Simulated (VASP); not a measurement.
A run of VASP 6.6.1 is set up as follows.

Contents of INCAR:

```
  PREC = Accurate
  ENCUT = 520
  EDIFF = 1E-7
  ISMEAR = 0
  SIGMA = 0.1
  LREAL = F
  LASPH = T
  NELM = 100
  ALGO = Normal
  ISIF = 2
  LWAVE = F
  LCHARG = F
  GGA = PE
  NBANDS = 11
```

KPOINTS

```
Automatic mesh
0
Gamma
  24 24 12
```

File POSCAR:

```
Si
1.0
    2.6878020102      0.0000000000      0.0000000000
   -1.3439010051      2.3277048212      0.0000000000
    0.0000000000      0.0000000000      4.5903531892
Si
2
Direct
    0.3333333333      0.6666666667      0.2500000000
    0.6666666667      0.3333333333      0.7500000000
```

Potentials or basis: VASP PAW PBE potentials, release 64 (Si).

Run with:

```console
$ cat potpaw_PBE.64/Si/POTCAR > POTCAR
$ mpirun -np 1 vasp_std > vasp.out
```

Estimate the pressure.

0.0 GPa.

Estimate the band gap on the k mesh.

none (metal or under the smearing width).

Cost: the PBE single point behind this (2 atoms in its input) needed 42 s (wall time) on one MPI rank of Intel Xeon 6975P-C (Granite Rapids). The host was shared with other jobs.
